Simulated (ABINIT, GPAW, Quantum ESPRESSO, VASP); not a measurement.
## ScV₂Ga₄ (I4/mmm, 7 atoms in the cell) computed with different codes at matched settings

Self-consistent single point, at a second geometry (lattice scaled by 0.98). First geometry:

```
Sc(VGa2)2
1.0
   -3.22716     3.22716     2.57442
    3.22716    -3.22716     2.57442
    3.22716     3.22716    -2.57442
Sc V Ga
1 2 4
Cartesian
  0.00000   0.00000   0.00000
  0.00000   3.22717   1.28721
  3.22716   0.00000   1.28721
  1.94191   1.94191   0.00000
  1.28525   1.28525   2.57442
  1.28525  -1.28525   2.57442
 -1.28525   1.28525   2.57442
```

Shared settings, as Quantum ESPRESSO writes them: occupations = smearing; smearing = gaussian; degauss = 0.0036749 Ry; K_POINTS = automatic 5 5 5 0 0 0. Potentials and cutoffs stand in the table.

```json
[
 {"code": "ABINIT", "model": "LDA (PW92), norm-conserving pseudopotentials (PseudoDojo nc-sr-04 LDA standard)", "ΔF from the first geometry (meV/atom)": "-16.2", "pressure (GPa)": "1.30", "largest force (eV/Å)": "0.040", "cutoff": "42 Ha"},
 {"code": "GPAW", "model": "LDA (Perdew-Wang 92), GPAW PAW datasets LDA (gpaw-data 1.0.1)", "ΔF from the first geometry (meV/atom)": "-8.7", "pressure (GPa)": "2.83", "largest force (eV/Å)": "0.152", "cutoff": "800 eV"},
 {"code": "VASP", "model": "LDA (PZ), VASP's LDA PAW potentials (set 64)", "ΔF from the first geometry (meV/atom)": "-12.7", "pressure (GPa)": "1.48", "largest force (eV/Å)": "0.038", "cutoff": "300 eV"},
 {"code": "Quantum ESPRESSO", "model": "LDA (PW92), PseudoDojo standard norm-conserving (LDA) pseudopotentials", "ΔF from the first geometry (meV/atom)": "-16.2", "pressure (GPa)": "1.31", "largest force (eV/Å)": "0.040", "cutoff": "85 Ry"}
]
```

For VASP (by 0.5 GPa) the energy change implies a higher mean pressure, against the two pressures, than for the other programs: a sign of finite-basis (Pulay) stress.

Spin polarisation is off in all four programs' runs.

The spread over the programs that give each value: ΔF from the first geometry within 7.5 meV/atom; pressure within 1.53 GPa; largest force within 0.114 eV/Å.

The same LDA comes in different parametrisations, which differ slightly. The potentials differ more: GPAW's run treats 49 electrons, with the Ga 3d shell frozen in the core, where Quantum ESPRESSO and VASP treat 89, with Ga 3d as valence. So GPAW's values aren't a like-for-like comparison. In the pressure, GPAW (by 1.43) lies more than 1 GPa from the median of the plane-wave programs. In the force vectors, GPAW (by 0.113) lies more than 0.08 eV/Å from the median of the plane-wave programs.

VASP's run is marked for a possible Pulay error in its stress at this cutoff; no cutoff test was made.

The starting cell comes from a database of computed structures (which also holds hypothetical and non-ambient phases and stackings), without a prior relaxation at this level. For this run, on top of that: lattice scaled by 0.98.

Left out of this page: unnamed code, Elk, FLEUR and SIESTA (not drawn, or without a comparable value).
